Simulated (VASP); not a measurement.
Level of theory: LDA (Ceperley-Alder, Perdew-Zunger), VASP's LDA PAW potentials (set 64) (plane waves; VASP 6.6.1).

A VASP calculation is set up with these files.

### KPOINTS
```
Automatic mesh
0
Gamma
16 16 5
0 0 0
```

INCAR:
```
SYSTEM = SnS2
PREC = Accurate
ENCUT = 400
EDIFF = 1E-7
NELM = 100
ALGO = Normal
LREAL = .FALSE.
LASPH = .TRUE.
ISMEAR = 0
SIGMA = 0.01
LMAXMIX = 4
LWAVE = .FALSE.
LCHARG = .FALSE.
LOPTICS = .TRUE.
NBANDS = 93
NEDOS = 1001
CSHIFT = 0.1
```

### POSCAR
```
SnS2
1.0
  3.6320534407   0.0000000000   0.0000000000
 -1.8160267204   3.1454500854   0.0000000000
  0.0000000000   0.0000000000  11.4321273864
Sn S
2 4
Cart
 -0.0000018161   2.0969677721   7.1463973041
  1.8160285364   1.0484823133   1.4303336109
  1.8160285364   1.0484823133   8.6104806242
 -0.0000018161   2.0969677721   2.8944169310
  0.0000000000   0.0000000000  11.3944246144
 -1.8160267204   3.1454500854   5.6783609212
```

POTCAR, in this order: Sn_d S (LDA.64 set). Program: vasp_std.

What VASP printed:

File OSZICAR:
```
       N       E                     dE             d eps       ncg     rms          rms(c)
DAV:   1     0.482906771042E+03    0.48291E+03   -0.14452E+04 22293   0.591E+02
DAV:   2     0.575538416862E+02   -0.42535E+03   -0.37132E+03 17876   0.254E+02
DAV:   3    -0.272162003942E+02   -0.84770E+02   -0.82297E+02 19107   0.730E+01
DAV:   4    -0.311181557104E+02   -0.39020E+01   -0.38908E+01 19760   0.172E+01
DAV:   5    -0.311835323233E+02   -0.65377E-01   -0.65362E-01 21352   0.233E+00    0.126E+01
DAV:   6    -0.302453719280E+02    0.93816E+00   -0.17563E-01 24840   0.437E+00    0.858E+00
DAV:   7    -0.301582874040E+02    0.87085E-01   -0.26073E-01 24808   0.154E+00    0.145E+00
DAV:   8    -0.301433665451E+02    0.14921E-01   -0.42390E-02 24776   0.918E-01    0.771E-01
DAV:   9    -0.301427290686E+02    0.63748E-03   -0.46379E-03 19344   0.154E-01    0.222E-01
DAV:  10    -0.301427304173E+02   -0.13487E-05   -0.31560E-04 25592   0.592E-02    0.127E-01
DAV:  11    -0.301427169806E+02    0.13437E-04   -0.47140E-05 20464   0.171E-02    0.276E-02
DAV:  12    -0.301427150177E+02    0.19628E-05   -0.42458E-06 21168   0.659E-03    0.134E-02
DAV:  13    -0.301427152237E+02   -0.20592E-06   -0.62730E-07 23480   0.281E-03    0.562E-03
DAV:  14    -0.301427152245E+02   -0.78762E-09   -0.37757E-08 12120   0.804E-04
   1 F= -.30142715E+02 E0= -.30142715E+02  d E =-.831367E-38
 imaginary and real dielectric function
```

File OUTCAR:
```
------------------------ aborting loop because EDIFF is reached ----------------------------------------
  FORCE on cell =-STRESS in cart. coord.  units (eV):
  Direction    XX          YY          ZZ          XY          YZ          ZX
  --------------------------------------------------------------------------------------
  Total       -0.0451420     -0.0451420      0.0251902      0.0000000      0.0000000      0.0000000
  in kB       -0.5537703     -0.5537701      0.3090153      0.0000000      0.0000000      0.0000000
  external PRESSURE =      -0.2661750 kB  Pullay stress =       0.0000000 kB
  volume of cell :      130.61
      direct lattice vectors                 reciprocal lattice vectors
     3.632053441  0.000000000  0.000000000     0.275326345  0.158959763  0.000000000
    -1.816026720  3.145450085  0.000000000     0.000000000  0.317919526  0.000000000
     0.000000000  0.000000000 11.432127386     0.000000000  0.000000000  0.087472783
  FREE ENERGIE OF THE ION-ELECTRON SYSTEM (eV)
  ---------------------------------------------------
  free  energy   TOTEN  =       -30.1427152245 eV

  energy  without entropy=      -30.1427152245  energy(sigma->0) =      -30.14271522

 plasma frequency squared (from intraband transitions) (eV^2)
  --------------------------------------------------------------------------------------
       0.000      -0.000       0.000
      -0.000       0.000       0.000
       0.000       0.000       0.000

 plasma frequency squared (from interband transitions, int dw w eps(2)(w)) (eV^2)
  --------------------------------------------------------------------------------------
     374.861       0.000      -0.000       0.000       0.000       0.000
      -0.000      -0.000     374.861       0.000       0.000       0.000
       0.000      -0.000       0.000      -0.000     373.016       0.000
```
(Selected blocks of OUTCAR.)

The structure comes from a computed database's SnS2 entry (P6_3mc); how it stands against other phases isn't given here. It was relaxed first, which changed the volume by -10 %.
